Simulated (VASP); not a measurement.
BaOsF3:

```
CELL_PARAMETERS angstrom
4.07506 0.00000 0.00000
0.00000 4.07506 0.00000
0.00000 0.00000 4.07506
ATOMIC_POSITIONS crystal
Os 0.00000 0.00000 0.00000
Ba 0.50000 0.50000 0.50000
F 0.50000 0.00000 0.00000
F 0.00000 0.50000 0.00000
F 0.00000 0.00000 0.50000
```

The cell was built by a generator and needn't be a form met in nature.

Base run:

* Program: VASP 6.6.1
* Functional: r2SCAN
* Potentials or basis: VASP PAW PBE potentials, release 64 (Os, Ba_sv, F)
* Cutoff: 520 eV
* k mesh: 5 × 5 × 5
* Occupations: gaussian, width 0.0264 eV
* Spin: no spin polarisation

Its results: band gap on the k mesh none (metal or under the smearing width); pressure 30.4 GPa.

Problem. The run is repeated on the same cell with these changes: spin from no spin polarisation to collinear spin, typed start; further incar settings from ALGO = Normal; EDIFF = 1e-07; NBANDS = 28 to ALGO = Normal; EDIFF = 1e-07; NBANDS = 32. What comes out?

Solution. Band gap on the k mesh none (metal or under the smearing width); pressure 30.4 GPa; net moment 0.20 μB per cell; site moments Os +0.23; Ba -0.02; F -0.00 μB.

Caveats: the pressure on the cell as given is tens of GPa; the PAW data sets were made with another functional, which shifts forces and pressure a little; an odd number of electrons without spin polarisation forces a metal (some runs); a magnetic or distorted state may lie lower (some runs).

Not every run made on this cell is shown here.

Timing: of two timed runs behind this (r2SCAN single point; inputs of 5 atoms), the shorter took 71 s of wall time and the longer 2.3 min, on one MPI rank of Intel Xeon Platinum 8259CL (Skylake/Cascade Lake). Launch command: `mpirun -np 1 vasp_std > vasp.out`. The hosts were shared with other jobs.
